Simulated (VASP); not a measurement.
# From one sheet to two: 1T-ZrSe2 monolayer, part 5 of 5

Aim: relax 1T-ZrSe2 monolayer, place its levels against the vacuum, then find how two sheets stack and bind.

VASP 6.6.1, plane waves and PAW; the level of theory is named at each step.

So far. Step 12 (A rigid stacking): Energy at zero smearing: -41.09454 eV. Step 13 (Relaxing the bilayer): The run ended after 17 ionic steps, 0.014 eV below its first step, once the forces on the free atoms met EDIFFG = -0.015.

## 14. Levels and bands of the bilayer

Level of this step: PBE with D3(BJ); plane waves and PAW (Zr_sv, Se) (VASP).

The same static run as for one sheet shows what the neighbour does to the levels.

Contents of INCAR:

```
SYSTEM = ZrSe2
PREC = Normal
ENCUT = 350
EDIFF = 1E-06
NELM = 120
ISMEAR = 0
SIGMA = 0.03
LREAL = .FALSE.
ALGO = Fast
GGA = PE
IVDW = 12
NBANDS = 30
LASPH = .TRUE.
LORBIT = 11
LWAVE = .FALSE.
LCHARG = .FALSE.
KPAR = 4
IDIPOL = 3
LDIPOL = .TRUE.
DIPOL = 0.5 0.5 0.5
LVHAR = .TRUE.
LVACPOTAV = .TRUE.
NEDOS = 1500
```

Contents of POSCAR:

```
ZrSe2
1.0
    3.7511859214      0.0000000000      0.0000000000
   -1.8755929607      3.2486223022      0.0000000000
    0.0000000000      0.0000000000     26.4882414904
Zr Se
2 4
Direct
    0.0000000000      0.0000000000      0.3857089665
    0.0000000000      0.0000000000      0.6142910335
    0.3333333300      0.6666666700      0.3253470768
    0.6666666700      0.3333333300      0.4459071837
    0.3333333300      0.6666666700      0.5540928163
    0.6666666700      0.3333333300      0.6746529232
```

Contents of KPOINTS:

```
Automatic mesh
0
Gamma
9 9 1
0 0 0
```

Contents of KPOINTS_OPT:

```
Line mode
14
Line-mode
Reciprocal
  0.00000000   0.00000000   0.00000000 GAMMA
  0.50000000   0.00000000   0.00000000 M

  0.50000000   0.00000000   0.00000000 M
  0.33333333   0.33333333   0.00000000 K

  0.33333333   0.33333333   0.00000000 K
  0.00000000   0.00000000   0.00000000 GAMMA
```

The projector-augmented-wave data sets are Zr_sv and Se (PBE family, release 64).

Run with:

```
mpirun -np 4 vasp_std
```

What it wrote:

```text
[... set-up lines as in an earlier step ...]
 entering main loop
       N       E                     dE             d eps       ncg     rms          rms(c)
DAV:   1     0.340642517587E+03    0.34064E+03   -0.18097E+04   872   0.975E+02
DAV:   2    -0.576513371608E+01   -0.34641E+03   -0.33917E+03  1004   0.273E+02
DAV:   3    -0.399245892358E+02   -0.34159E+02   -0.33743E+02  1066   0.743E+01
DAV:   4    -0.422140902220E+02   -0.22895E+01   -0.22826E+01  1200   0.171E+01
DAV:   5    -0.422832940117E+02   -0.69204E-01   -0.69195E-01   988   0.218E+00    0.186E+01
RMM:   6    -0.390747071577E+02    0.32086E+01   -0.10391E+01   881   0.123E+01    0.788E+00
RMM:   7    -0.391783874129E+02   -0.10368E+00   -0.42049E+00  1057   0.680E+00    0.259E+00
RMM:   8    -0.391717557641E+02    0.66316E-02   -0.11481E+00   947   0.465E+00    0.170E+00
RMM:   9    -0.391113242144E+02    0.60432E-01   -0.48609E-01  1043   0.307E+00    0.779E-01
RMM:  10    -0.391138763180E+02   -0.25521E-02   -0.11265E-01  1179   0.134E+00    0.403E-01
RMM:  11    -0.391153524857E+02   -0.14762E-02   -0.39144E-02  1228   0.688E-01    0.321E-01
RMM:  12    -0.391163796148E+02   -0.10271E-02   -0.23375E-02  1136   0.698E-01    0.273E-01
RMM:  13    -0.391160498816E+02    0.32973E-03   -0.91115E-03  1117   0.413E-01    0.669E-02
RMM:  14    -0.391165376691E+02   -0.48779E-03   -0.48721E-03  1258   0.208E-01    0.737E-02
RMM:  15    -0.391167315264E+02   -0.19386E-03   -0.15781E-03  1265   0.129E-01    0.841E-02
RMM:  16    -0.391174365474E+02   -0.70502E-03   -0.34810E-03  1216   0.274E-01    0.195E-01
RMM:  17    -0.391172055328E+02    0.23101E-03   -0.44833E-04  1079   0.116E-01    0.144E-01
RMM:  18    -0.391170890020E+02    0.11653E-03   -0.11807E-03  1168   0.122E-01    0.620E-02
RMM:  19    -0.391171150457E+02   -0.26044E-04   -0.24354E-04  1256   0.558E-02    0.508E-02
RMM:  20    -0.391171400233E+02   -0.24978E-04   -0.13575E-04  1265   0.420E-02    0.487E-02
RMM:  21    -0.391171608386E+02   -0.20815E-04   -0.45537E-05  1166   0.296E-02    0.449E-02
RMM:  22    -0.391172040911E+02   -0.43253E-04   -0.28643E-05  1152   0.233E-02    0.298E-02
RMM:  23    -0.391172117149E+02   -0.76238E-05   -0.12192E-05   969   0.132E-02    0.297E-02
RMM:  24    -0.391172195795E+02   -0.78646E-05   -0.76291E-06   902   0.997E-03    0.325E-02
RMM:  25    -0.391172339145E+02   -0.14335E-04   -0.23053E-05  1151   0.184E-02    0.408E-02
RMM:  26    -0.391172446427E+02   -0.10728E-04   -0.56107E-06   801   0.111E-02    0.469E-02
RMM:  27    -0.391172491641E+02   -0.45214E-05   -0.19844E-06   564   0.631E-03    0.491E-02
RMM:  28    -0.391172484733E+02    0.69081E-06   -0.57806E-07   513   0.439E-03
 [... a notice as in an earlier step ...]

   1 F= -.41125684E+02 E0= -.41125684E+02  d E =-.538332E-12
 Start KPOINTS_OPT (optional k-point list driver)
k-point batch [1-12\42]
       N       E                     dE             ncg
DAV:   1    -0.417983967409E+04   -0.95559E+04      904
DAV:   2    -0.818483609972E+04   -0.40050E+04      968
DAV:   3    -0.860226784727E+04   -0.41743E+03     1080
DAV:   4    -0.863405065279E+04   -0.31783E+02     1162
DAV:   5    -0.863475989479E+04   -0.70924E+00     1004
DAV:   6    -0.863477378025E+04   -0.13885E-01     1048
DAV:   7    -0.863477421891E+04   -0.43865E-03     1116
DAV:   8    -0.863477423996E+04   -0.21051E-04      880
DAV:   9    -0.863477424128E+04   -0.13183E-05      620
DAV:  10    -0.863477424141E+04   -0.13120E-06      540
[...]
k-point batch [37-42\42]
       N       E                     dE             ncg
DAV:   1     0.383830165753E+04   -0.26903E+04      424
DAV:   2     0.164954603809E+04   -0.21888E+04      466
DAV:   3     0.141785489861E+04   -0.23169E+03      536
DAV:   4     0.139579574336E+04   -0.22059E+02      580
DAV:   5     0.139496526510E+04   -0.83048E+00      502
DAV:   6     0.139494926671E+04   -0.15998E-01      530
DAV:   7     0.139494858441E+04   -0.68230E-03      552
DAV:   8     0.139494854610E+04   -0.38311E-04      458
DAV:   9     0.139494854355E+04   -0.25443E-05      318
DAV:  10     0.139494854336E+04   -0.19171E-06      290
```

Wall time 78 s (4 MPI ranks of Intel Xeon Platinum 8259CL at 2.50GHz (Skylake/Cascade Lake), shared host); peak memory 1.1 GiB.

OUTCAR, selected parts (step 14):

```text
   NELECT =      48.0000    total number of electrons

 E-fermi :  -0.6804

 k-point     1 :       0.0000    0.0000    0.0000
  band No.  band energies     occupation
    ...
     20      -1.4233      2.00000
     21      -0.9442      2.00000
     22      -0.9442      2.00000
     23      -0.8161      2.00000
     24      -0.8161      2.00000
     25       0.2437      0.00000
     26       0.2437      0.00000
     27       0.2629      0.00000
     28       0.2629      0.00000
     29       0.6858      0.00000
    ...

 Edisp (eV)   -2.00844

  Total      -0.32999    -0.32999    -0.38680    -0.00000    -0.00000    -0.00000
  in kB      -1.63790    -1.63790    -1.91987    -0.00000    -0.00000    -0.00000
  external pressure =       -1.73 kB  Pullay stress =        0.00 kB

 POSITION                                       TOTAL-FORCE (eV/Angst)
 -----------------------------------------------------------------------------------
      0.00000      0.00000     10.21675         0.000000      0.000000     -0.005129
      0.00000      0.00000     16.27149        -0.000000      0.000000      0.005129
     -0.00000      2.16575      8.61787         0.000000     -0.000000      0.010747
      1.87559      1.08287     11.81130        -0.000000     -0.000000     -0.005167
     -0.00000      2.16575     14.67694        -0.000000      0.000000      0.005167
      1.87559      1.08287     17.87037         0.000000      0.000000     -0.010747
 -----------------------------------------------------------------------------------
    total drift:                               -0.000000      0.000000     -0.000000

  FREE ENERGIE OF THE ION-ELECTRON SYSTEM (eV)
  ---------------------------------------------------
  free  energy   TOTEN  =       -41.1256842590 eV

  energy  without entropy=      -41.1256842590  energy(sigma->0) =      -41.12568426

 vacuum level on the upper side and lower side of the slab         4.683         4.683

[... 8 parts as in an earlier step ...]

[... 10 further parts left out ...]
```

Numbers from this step:

```
electronic cycles                                 : 28
Fermi energy                                      : -0.6804 eV
least gap on mesh and path                        : 0.2797 eV
least direct gap on mesh and path                 : 1.059 eV
vacuum levels                                     : 4.683, 4.683 eV
ionisation potentials of the upper and lower face : 5.499, 5.499 eV
electron affinities of the upper and lower face   : 5.219, 5.219 eV
```

The electronic bands at the labelled points (eV, zero at the valence-band top; v1 is the highest filled band, c1 the lowest empty one):

```tsv
point	v4	v3	v2	v1	c1	c2	c3	c4
Γ	-0.13	-0.13	0.00	0.00	1.06	1.06	1.08	1.08
0.46 of the way	-1.08	-1.06	-0.90	-0.64	0.79	0.83	2.09	2.14
M	-1.96	-1.27	-1.23	-1.00	0.28	0.40	2.63	2.63
0.54 of the way	-2.39	-2.11	-1.79	-1.57	1.13	1.33	2.53	2.57
K	-2.32	-2.14	-2.14	-1.92	1.86	1.89	2.23	2.23
0.46 of the way	-1.95	-1.95	-1.09	-0.97	1.28	1.40	1.68	1.90
Γ	-0.13	-0.13	0.00	0.00	1.06	1.06	1.08	1.08
```

Of the projections kept (Zr, Se), the largest for each band there; the rest of the weight can lie on other orbitals:

```tsv
point	v4	v3	v2	v1	c1	c2	c3	c4
Γ	Se 0.98	Se 0.98	Se 0.98	Se 0.98	Zr 0.95	Zr 0.95	Zr 0.95	Zr 0.95
M	Se 0.90	Se 0.93	Se 0.94	Se 0.95	Zr 0.81	Zr 0.76	Zr 0.99	Zr 0.99
K	Se 0.73	Se 0.70	Se 0.70	Se 0.92	Zr 0.94	Zr 0.95	Zr 0.82	Zr 0.82
Γ	Se 0.98	Se 0.98	Se 0.98	Se 0.98	Zr 0.95	Zr 0.95	Zr 0.95	Zr 0.95
```

Zero at the Fermi level. The planar average of the electrostatic potential by height:

height (Å), planar average of the electrostatic potential (eV) and a bar from the least value:
```
      0.0        5.4 ##############################
      0.5        5.4 ##############################
      1.0        5.4 ##############################
      1.5        5.4 ##############################
      2.0        5.4 ##############################
      2.5        5.4 ##############################
      3.0        5.4 ##############################
      3.5        5.4 ##############################
      4.0        5.4 ##############################
      4.5        5.4 ##############################
      5.0        5.4 ##############################
      5.5        5.4 ##############################
      6.0        5.3 ##############################
      6.5        5.3 ##############################
      7.0        5.0 #############################
      7.5        3.9 ############################
      8.0       -1.5 ##################
      8.5       -6.5 ##########
      9.0       -7.1 #########
      9.5       -6.6 ##########
     10.0      -12.6 
     10.5      -12.1 #
     11.0       -6.2 ###########
     11.5       -7.4 #########
     12.0       -6.4 ##########
     12.5       -0.5 ####################
     13.0        3.9 ###########################
     13.5        3.8 ###########################
     14.0       -0.7 ####################
     14.5       -6.4 ##########
     15.0       -7.4 #########
     15.5       -6.3 ###########
     16.0      -12.2 #
     16.5      -12.6 
     17.0       -6.5 ##########
     17.5       -7.2 #########
     18.0       -6.5 ##########
     18.5       -1.4 ###################
     19.0        3.9 ############################
     19.5        5.1 #############################
     20.0        5.3 ##############################
     20.5        5.3 ##############################
     21.0        5.4 ##############################
     21.5        5.4 ##############################
     22.0        5.4 ##############################
     22.5        5.4 ##############################
     23.0        5.4 ##############################
     23.5        5.4 ##############################
     24.0        5.4 ##############################
     24.5        5.4 ##############################
     25.0        5.4 ##############################
     25.5        5.4 ##############################
     26.0        5.4 ##############################
```

Density of states in the PAW spheres, an atom over height of the layer and energy from the Fermi level.

Values in states/eV, 22 rows by 6 columns, each cell a mean:
```
0.04 0.32 0.05 0.05 0.32 0.04
0.03 0.09 0.02 0.02 0.09 0.03
0.11 0.03 0.10 0.10 0.03 0.11
0.26 0.07 0.26 0.26 0.07 0.26
0.73 0.25 0.72 0.72 0.25 0.73
0.52 0.21 0.55 0.55 0.21 0.52
0.79 0.31 0.60 0.60 0.31 0.79
0.78 0.73 0.81 0.81 0.73 0.78
1.09 1.22 1.21 1.21 1.22 1.09
0.54 0.38 0.36 0.36 0.38 0.54
0.66 0.41 0.42 0.42 0.41 0.66
0.49 0.36 0.52 0.52 0.36 0.49
0.26 0.33 0.60 0.60 0.33 0.26
0.15 0.16 0.23 0.23 0.16 0.15
0.00 0.00 0.00 0.00 0.00 0.00
0.00 0.00 0.00 0.00 0.00 0.00
0.00 0.00 0.00 0.00 0.00 0.00
0.00 0.00 0.00 0.00 0.00 0.00
0.00 0.00 0.00 0.00 0.00 0.00
0.00 0.00 0.00 0.00 0.00 0.00
0.00 0.00 0.00 0.00 0.00 0.00
0.00 0.00 0.00 0.00 0.00 0.00
```
Columns: height of the layer (Å) from 8.6 to 17.9 (not evenly spaced); rows upwards: energy from the Fermi level (eV) from -7.9 to 0.5.

The map of layer states is cut here 0.5 eV above the Fermi level, so it leaves out the states above that.

The vacuum level lies 5.50 eV above the highest filled level at the upper face; both faces agree, as the slab has next to no dipole.

The program found no field-free point at its default tolerance, but its printed level agrees with the flat part of the planar average.

## 15. Putting the energies together

This step: monolayer and bilayer, PBE + D3(BJ); plane waves and PAW (VASP 6.6.1).

This step runs nothing: it gathers the runs above.

This step gave:

| Item | Value |
| --- | --- |
| polarisability per area of the slab or monolayer | 0.4193 Å |
| gap with spin orbit | 0.2041 eV |
| binding energy | -26.90 meV/Å² |
| interlayer gap | 2.866 Å |
| bilayer gap | 0.2797 eV |
| bilayer level below vacuum | 5.499 eV |
| lattice a | 3.751 Å |
| lattice b | 3.751 Å |
| thickness | 3.194 Å |
| monolayer gap | 0.3601 eV |
| ionisation potential at the upper face | 5.507 eV |

VASP counts both for electrons: a positive EFIELD is a field along -c, and a positive dipole, in electrons times A, points along -c. Field, by row:

```tsv
EFIELD (eV/Å)	dipole along z of the monolayer (e Å)	energy change of the monolayer (eV)
-0.1	-0.03549	-0.001776
0	0	0
0.1	0.03548	-0.001776
```

Rigid sheets, 3.1 Å apart. Stackings, by row:

```tsv
stacking	energy above the lowest (meV/Å²)
same orientation, shift 0.00 0.00	0
turned by 180 degrees, shift 0.33 0.67	1.403
same orientation, shift 0.67 0.33	2.679
turned by 180 degrees, shift 0.00 0.00	11.41
same orientation, shift 0.33 0.67	11.51
```

The polarisability is the slope of the dipole against the field, as a volume for each unit of area.

## 16. Outcome

| Quantity | Value |
| --- | --- |
| lattice a | 3.75 Å |
| monolayer gap | 0.360 eV |
| gap with spin orbit | 0.204 eV |
| binding energy | -26.9 meV/Å² |
| interlayer gap | 2.87 Å |
| bilayer gap | 0.280 eV |
| polarisability per area of the slab or monolayer | 0.419 Å |

**Reading.** The monolayer relaxes to a = 3.751 Å and has a gap of 0.36 eV (0.20 eV with spin-orbit coupling). The ionisation potential is 5.51 eV at both faces. Of 5 rigid stackings the lowest has the upper sheet in the same orientation and shifted by (0.00, 0.00) in cell vectors, and the highest lies 11.5 meV/Å² above it. Relaxed, the sheets lie 2.87 Å apart and bind by 26.9 meV/Å². The second sheet narrows the gap, to 0.28 eV. All runs are without spin polarisation. The bilayer keeps the monolayer's lattice, and only high-symmetry stackings were tried. Semilocal gaps are too small. Levels against the vacuum, binding and the bilayer's gap are without spin-orbit coupling.

[Lines on the potential files, build, host, timing and source positions are cut from VASP's logs without a mark.]

[Logs are printed without paths, hosts, clocks, repeated set-up lines and the standing remarks that a program may print on its own settings, such as how far it seeks lower states.]

[Hosts, paths, dates, database ids (printed as entryN), source tags and the programs' standing remarks are cut or masked in the printed files.]

[Runs that stopped without an error message from VASP are left out.]

[In band tables of VASP the shares of atoms and orbitals are scaled to a sum of 1 inside the atoms' spheres.]
